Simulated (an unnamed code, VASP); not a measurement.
# Cross-check of GaB3P3N between VASP and the unnamed code, part 2 of 2

One calculation is typed for both programs; each brings its own data sets. How far apart do they land? The cell is generated by rule, not measured, and may not be a known phase. The cell is taken from a series of runs on this material, whose earlier steps may have relaxed, scaled, displaced or heated it; both programs get it as it stands.

VASP 6.6.1 and the unnamed code.

So far. Step 2 (VASP: single point, LDA, pair 1): The run ends at a pressure of 5.86 GPa, with forces up to 8.0 eV/Å. Step 3 (unnamed code: single point, LDA, pair 1): The run ends at a pressure of 5.95 GPa, with forces up to 8.0 eV/Å.

## 5. VASP: single point, LDA, pair 2

Level of this step: LDA; plane waves and PAW (B, Ga_d, N, P); invented cell (VASP).

A single point takes one fixed geometry, so differences don't come from the geometry; what else differs is listed under the comparison. The cell compared in this pair holds 91.11 Å³, against 92.96 Å³ for the pair before.

File INCAR:

```
SYSTEM = GaB3P3N
PREC = Accurate
ENCUT = 600
EDIFF = 1E-06
NELM = 120
ISMEAR = 1
SIGMA = 0.2
LREAL = .FALSE.
ALGO = Normal
GGA = PW92
NBANDS = 29
LORBIT = 11
LWAVE = .FALSE.
LCHARG = .FALSE.
ISIF = 2
LASPH = .TRUE.
GGA_COMPAT = .FALSE.
KPAR = 2
```

File POSCAR:

```
GaB3P3N
1.0
    2.2590400244      2.2590400244      0.0000000000
   -2.2145071592      2.2145071592      0.0000000000
    0.0000000000      0.0000000000      9.1062624344
B Ga N P
3 1 1 3
Direct
    0.0000000000      0.0447029259      0.9948374483
    0.5000000000      0.5027688652      0.2403853969
    0.0000000000      0.9983577691      0.4878969646
    0.5000000000      0.4982578206      0.7853403341
    0.0000000000      0.4699956566      0.9059349428
    0.5000000000      0.0021620843      0.1167798499
    0.0000000000      0.4999359549      0.3624645512
    0.5000000000      0.9993975255      0.6063605122
```

File KPOINTS:

```
Automatic mesh
0
Gamma
12 12 4
0 0 0
```

The projector-augmented-wave data sets are B, Ga_d, N and P (LDA family, release 64).

The run is started by

```console
> mpirun -np 2 vasp_std
```

Numbers of over 12 decimals in the logs are rounded to 6 here.

The program printed:

```text
[banner, memory and clock lines left out]
running    2 mpi-ranks, on    1 nodes
[...]
[... a notice as in an earlier step ...]

 LDA part: xc-table for (Slater(with rela. corr.)+PW92), standard interpolation
 POSCAR, INCAR and KPOINTS ok, starting setup
[...]
entering main loop
       N       E                     dE             d eps       ncg     rms          rms(c)
DAV:   1     0.331028360137E+03    0.33103E+03   -0.20732E+04 11132   0.196E+03
DAV:   2    -0.114703197468E+02   -0.34250E+03   -0.32416E+03 11701   0.497E+02
DAV:   3    -0.571311307123E+02   -0.45661E+02   -0.44241E+02 12552   0.130E+02
DAV:   4    -0.591573336196E+02   -0.20262E+01   -0.20099E+01 14286   0.283E+01
[...]
DAV:  12    -0.554537587119E+02    0.16931E-04   -0.16195E-04 14776   0.109E-01    0.208E-02
DAV:  13    -0.554537616068E+02   -0.28949E-05   -0.47205E-05 13008   0.365E-02    0.167E-02
DAV:  14    -0.554537614177E+02    0.18903E-06   -0.25180E-06 10959   0.141E-02
   1 F= -.55453761E+02 E0= -.55452927E+02  d E =-.250464E-02
```

Parts of OUTCAR (step 5):

```text
  Total        1.0990194      1.0990194      0.0006553     -1.3172242      0.6988209     -0.6988209
  in kB       19.3261238     19.3261238      0.0115226    -23.1632294     12.2886811    -12.2886822
  external PRESSURE =      12.8879234 kB  Pullay stress =       0.0000000 kB

 POSITION                                       TOTAL-FORCE (eV/Angst)
 -----------------------------------------------------------------------------------
     -0.09899      0.09899      9.05925         0.020028     -0.020028      0.480433
      0.01613      2.24291      2.18901        -0.007422      0.007422      0.017590
     -2.21087      2.21087      4.44292         0.006007     -0.006007      0.005351
      0.02612      2.23292      7.15152         0.026007     -0.026007      0.010999
     -1.04081      1.04081      8.24968        -0.020701      0.020701     -0.399875
      1.12473      1.13431      1.06343        -0.023023      0.023023     -0.122008
     -1.10711      1.10711      3.30070         0.003202     -0.003202      0.004524
     -1.08365      3.34269      5.52168        -0.004098      0.004098      0.002986
 -----------------------------------------------------------------------------------
    total drift:                               -0.000038      0.000038     -0.000120

  FREE ENERGIE OF THE ION-ELECTRON SYSTEM (eV)
  ---------------------------------------------------
  free  energy   TOTEN  =       -55.4537614177 eV

  energy  without entropy=      -55.4512567745  energy(sigma->0) =      -55.45292654

[... 3 further parts left out ...]
[key lines of the parts left out:]
E-fermi :   8.6885
```

The run ends at a pressure of 1.29 GPa, with forces up to 0.48 eV/Å.

## 6. The unnamed code: single point, LDA, pair 2

The same cell, functional (in two slightly different forms), mesh and smearing now go to the unnamed code, which takes its cutoff from its data sets.

The cell is taken from a series of runs on this material, whose earlier steps may have relaxed, scaled, displaced or heated it; both programs get it as it stands.

File input.yaml:

```yaml
crystal:
  lattice:
    - [2.2590400244, 2.2590400244, 0.0]
    - [-2.2145071592, 2.2145071592, 0.0]
    - [0.0, 0.0, 9.1062624344]
  atoms:
    - { symbol: B, position: [0.0, 0.0447029259, 0.9948374483] }
    - { symbol: B, position: [0.5, 0.5027688652, 0.2403853969] }
    - { symbol: B, position: [0.0, -0.0016422309, 0.4878969646] }
    - { symbol: Ga, position: [0.5, 0.4982578206, 0.7853403341] }
    - { symbol: "N", position: [0.0, 0.4699956566, 0.9059349428] }
    - { symbol: P, position: [0.5, 0.0021620843, 0.1167798499] }
    - { symbol: P, position: [0.0, 0.4999359549, 0.3624645512] }
    - { symbol: P, position: [0.5, -0.0006024745, 0.6063605122] }
kpoints:
  mp_grid: { grid: [12, 12, 4] }
hamiltonian:
  xc: lda
scf:
  occupations: { method: methfessel_paxton, width: 0.2 }
output:
  forces: true
  stress: true
  eigenvalues: true
```

The run is started by

```console
> dft run input.yaml --threads 8 --pin off --max-ram 14336MiB --backend cpu --events-out ev --progress --plain --runs-dir out
```

The program printed:

```text
[...]
Crystal: 8 atoms, lattice volume = 91.111 Å³
Basis set: ecut = 420 eV, 1799 PW (Γ)
Bands: 29, of which v1, the nominal top of the filled ones, is band 21 counted from 1 (20 counted from 0)
Symmetry: 2 space group operations
[...]
k-points: 182 of 576 (time reversal used)
[...]
k-point 0: bands = [... 17 lower, 7.9507, 9.0401, 9.7575, 10.4950, 11.1988, 11.5398, 11.6464, 12.4431, ... 4 higher]
  k-point 1: bands = [... 17 lower, 8.0320, 8.7285, 9.5633, 10.5503, 11.0609, 11.4895, 11.7124, 12.4599, ... 4 higher]
  k-point 2: bands = [... 17 lower, 8.0461, 8.1908, 9.3455, 10.6270, 10.8994, 11.4333, 11.7937, 12.5019, ... 4 higher]
  k-point 181: bands = [... 17 lower, 4.9011, 4.9777, 5.2854, 5.4128, 12.0703, 12.1905, 12.3248, 12.8556, ... 4 higher]
[key lines of the parts left out:]
SCF converged after 9 iterations
Free energy (F): -6710.274070 eV
Fermi energy:    11.026813 eV
P = ⅓ Tr σ = 1.3854 GPa (13.854 kbar)
```

The job ended after 7.4 s (8 threads of Intel Xeon Platinum 8259CL at 2.50GHz (Skylake/Cascade Lake), shared host; peak memory 0.75 GiB).

The run ends at a pressure of 1.39 GPa, with forces up to 0.45 eV/Å.

## 7. Comparison

Both answers:

| quantity | unnamed code | VASP | difference |
| --- | --- | --- | --- |
| pressure (GPa) | 1.39 | 1.29 | +0.10 |

Forces (eV/Å; atoms numbered as in POSCAR):

| atom | unnamed code x, y, z | VASP x, y, z |
| --- | --- | --- |
| B1 | 0.009, -0.009, 0.453 | 0.020, -0.020, 0.480 |
| B2 | -0.008, 0.008, 0.021 | -0.007, 0.007, 0.018 |
| B3 | 0.006, -0.006, 0.006 | 0.006, -0.006, 0.005 |
| Ga4 | 0.031, -0.031, 0.057 | 0.026, -0.026, 0.011 |
| N5 | -0.017, 0.017, -0.437 | -0.021, 0.021, -0.400 |
| P6 | -0.021, 0.021, -0.129 | -0.023, 0.023, -0.122 |
| P7 | 0.004, -0.004, 0.002 | 0.003, -0.003, 0.005 |
| P8 | -0.004, 0.004, 0.027 | -0.004, 0.004, 0.003 |

The forces differ by 15 meV/Å r.m.s., which is 11.3 % of the r.m.s. force of 0.131 eV/Å (both taken over all components).

## 8. VASP: single point, LDA, pair 3

A single point takes one fixed geometry, so differences don't come from the geometry; what else differs is listed under the comparison.

INCAR is that of step 5.

File POSCAR:

```
GaB3P3N
1.0
    2.2590400244      2.2590400244      0.0000000000
   -2.2145071592      2.2145071592      0.0000000000
    0.0000000000      0.0000000000      9.1062624344
B Ga N P
3 1 1 3
Direct
    0.0000000000      0.0702474549      0.9948374483
    0.5000000000      0.5043510739      0.2403853969
    0.0000000000      0.9974193514      0.4878969646
    0.5000000000      0.4972622896      0.7853403341
    0.0000000000      0.4528503176      0.9059349428
    0.5000000000      0.0033975611      0.1167798499
    0.0000000000      0.4998993577      0.3624645512
    0.5000000000      0.9990532544      0.6063605122
```

KPOINTS is that of step 5.

The run is started by

```console
> mpirun -np 2 vasp_std
```

The program printed:

```text
[... set-up lines as in an earlier step ...]
 entering main loop
       N       E                     dE             d eps       ncg     rms          rms(c)
DAV:   1     0.330890587105E+03    0.33089E+03   -0.20597E+04 11136   0.195E+03
DAV:   2    -0.119895655679E+02   -0.34288E+03   -0.32448E+03 11703   0.497E+02
DAV:   3    -0.574707092600E+02   -0.45481E+02   -0.44069E+02 12572   0.131E+02
DAV:   4    -0.594707617378E+02   -0.20001E+01   -0.19850E+01 14084   0.283E+01
[...]
DAV:  12    -0.554136092855E+02    0.13118E-05   -0.11214E-04 14359   0.757E-02    0.238E-02
DAV:  13    -0.554136110681E+02   -0.17827E-05   -0.32700E-05 13786   0.346E-02    0.138E-02
DAV:  14    -0.554136110669E+02    0.12642E-08   -0.37930E-06 12547   0.170E-02
   1 F= -.55413611E+02 E0= -.55413634E+02  d E =0.682363E-04
```

Parts of OUTCAR (step 8):

```text
  Total        2.7991809      2.7991809      0.3348273     -3.2039560      0.5696180     -0.5696180
  in kB       49.2232607     49.2232607      5.8878982    -56.3411814     10.0166637    -10.0166634
  external PRESSURE =      34.7781398 kB  Pullay stress =       0.0000000 kB

 POSITION                                       TOTAL-FORCE (eV/Angst)
 -----------------------------------------------------------------------------------
     -0.15556      0.15556      9.05925         0.520199     -0.520199      1.414563
      0.01263      2.24641      2.18901         0.000729     -0.000729      0.039079
     -2.20879      2.20879      4.44292         0.006204     -0.006204      0.009694
      0.02833      2.23071      7.15152         0.014415     -0.014415      0.083296
     -1.00284      1.00284      8.24968        -0.488986      0.488986     -1.338464
      1.12200      1.13704      1.06343        -0.036610      0.036610     -0.272501
     -1.10703      1.10703      3.30070         0.005257     -0.005257      0.015467
     -1.08289      3.34193      5.52168        -0.021208      0.021208      0.048866
 -----------------------------------------------------------------------------------
    total drift:                               -0.000116      0.000116     -0.000065

  FREE ENERGIE OF THE ION-ELECTRON SYSTEM (eV)
  ---------------------------------------------------
  free  energy   TOTEN  =       -55.4136110669 eV

  energy  without entropy=      -55.4136793032  energy(sigma->0) =      -55.41363381

[... 2 parts as in an earlier step ...]

[... 1 further part left out ...]
[key lines of the parts left out:]
E-fermi :   8.7093
```

The run ends at a pressure of 3.48 GPa, with forces up to 1.6 eV/Å.

## 9. The unnamed code: single point, LDA, pair 3

The same cell, functional (in two slightly different forms), mesh and smearing now go to the unnamed code, which takes its cutoff from its data sets.

The cell is taken from a series of runs on this material, whose earlier steps may have relaxed, scaled, displaced or heated it; both programs get it as it stands.

input.yaml, the sections that differ from step 6:

```yaml
crystal:
  lattice:
    - [2.2590400244, 2.2590400244, 0.0]
    - [-2.2145071592, 2.2145071592, 0.0]
    - [0.0, 0.0, 9.1062624344]
  atoms:
    - { symbol: B, position: [0.0, 0.0702474549, 0.9948374483] }
    - { symbol: B, position: [0.5, 0.5043510739, 0.2403853969] }
    - { symbol: B, position: [0.0, -0.0025806486, 0.4878969646] }
    - { symbol: Ga, position: [0.5, 0.4972622896, 0.7853403341] }
    - { symbol: "N", position: [0.0, 0.4528503176, 0.9059349428] }
    - { symbol: P, position: [0.5, 0.0033975611, 0.1167798499] }
    - { symbol: P, position: [0.0, 0.4998993577, 0.3624645512] }
    - { symbol: P, position: [0.5, -0.0009467456, 0.6063605122] }
# kpoints, hamiltonian, scf, output: as in step 6
```

The run is started by

```console
> dft run input.yaml --threads 8 --pin off --max-ram 14336MiB --backend cpu --events-out ev --progress --plain --runs-dir out
```

The program printed:

```text
[...]
Crystal: 8 atoms, lattice volume = 91.111 Å³
Basis set: ecut = 420 eV, 1799 PW (Γ)
Bands: 29, of which v1, the nominal top of the filled ones, is band 21 counted from 1 (20 counted from 0)
Symmetry: 2 space group operations
[...]
k-points: 182 of 576 (time reversal used)
[...]
k-point 0: bands = [... 17 lower, 7.8822, 8.8559, 9.8613, 10.5235, 11.1851, 11.5220, 11.6693, 12.3832, ... 4 higher]
  k-point 1: bands = [... 17 lower, 7.9515, 8.5929, 9.6611, 10.5847, 11.0990, 11.4702, 11.6995, 12.3720, ... 4 higher]
  k-point 2: bands = [... 17 lower, 7.9944, 8.1221, 9.4423, 10.7231, 10.9284, 11.4034, 11.7504, 12.3926, ... 4 higher]
  k-point 181: bands = [... 17 lower, 4.8722, 4.9721, 5.3585, 5.4797, 11.9985, 12.0835, 12.2545, 12.8846, ... 4 higher]
[key lines of the parts left out:]
SCF converged after 9 iterations
Free energy (F): -6710.235955 eV
Fermi energy:    11.046996 eV
P = ⅓ Tr σ = 3.5808 GPa (35.808 kbar)
```

It took 7.3 s on 8 threads of Intel Xeon Platinum 8259CL at 2.50GHz (Skylake/Cascade Lake), shared host; peak memory 0.74 GiB.

The run ends at a pressure of 3.58 GPa, with forces up to 1.6 eV/Å.

## 10. Side by side

The two programs side by side:

| quantity | unnamed code | VASP | difference |
| --- | --- | --- | --- |
| pressure (GPa) | 3.58 | 3.48 | +0.10 |

Forces (eV/Å; atoms numbered as in POSCAR):

| atom | unnamed code x, y, z | VASP x, y, z |
| --- | --- | --- |
| B1 | 0.504, -0.504, 1.384 | 0.520, -0.520, 1.415 |
| B2 | 0.000, 0.000, 0.042 | 0.001, -0.001, 0.039 |
| B3 | 0.005, -0.005, 0.010 | 0.006, -0.006, 0.010 |
| Ga4 | 0.022, -0.022, 0.129 | 0.014, -0.014, 0.083 |
| N5 | -0.482, 0.482, -1.370 | -0.489, 0.489, -1.338 |
| P6 | -0.034, 0.034, -0.280 | -0.037, 0.037, -0.273 |
| P7 | 0.006, -0.006, 0.013 | 0.005, -0.005, 0.015 |
| P8 | -0.021, 0.021, 0.073 | -0.021, 0.021, 0.049 |

The forces differ by 15 meV/Å r.m.s., which is 3.3 % of the r.m.s. force of 0.452 eV/Å (both taken over all components).

## 11. Outcome

```json
{
 "r.m.s. force difference (single point, LDA, pair 1)": "0.44 % of the r.m.s. force",
 "r.m.s. force difference (single point, LDA, pair 2)": "15 meV/Å",
 "r.m.s. force difference (single point, LDA, pair 3)": "3.3 % of the r.m.s. force"
}
```

In words: The r.m.s. force difference is 15 meV/Å (single point, LDA, pair 2), beyond the 12 meV/Å picked in this series as the mark of a large difference. What causes the difference of the single point, LDA, pair 2 pair stays open here. What causes the difference of the single point, LDA, pair 3 pair stays open here. 4 further pairs of this series are not shown here. Such differences can come from data sets, numerical settings and the points named under the comparisons, not from the functional's error against experiment.

[Lines on the potential files, build, host, timing and source positions are cut from VASP's logs without a mark.]

[Logs are printed without paths, hosts, clocks, repeated set-up lines and the standing remarks that a program may print on its own settings, such as how far it seeks lower states.]

[Hosts, paths, dates, database ids (printed as entryN), source tags and the programs' standing remarks are cut or masked in the printed files.]

[VASP runs that did not converge can be left out without a line of their own.]
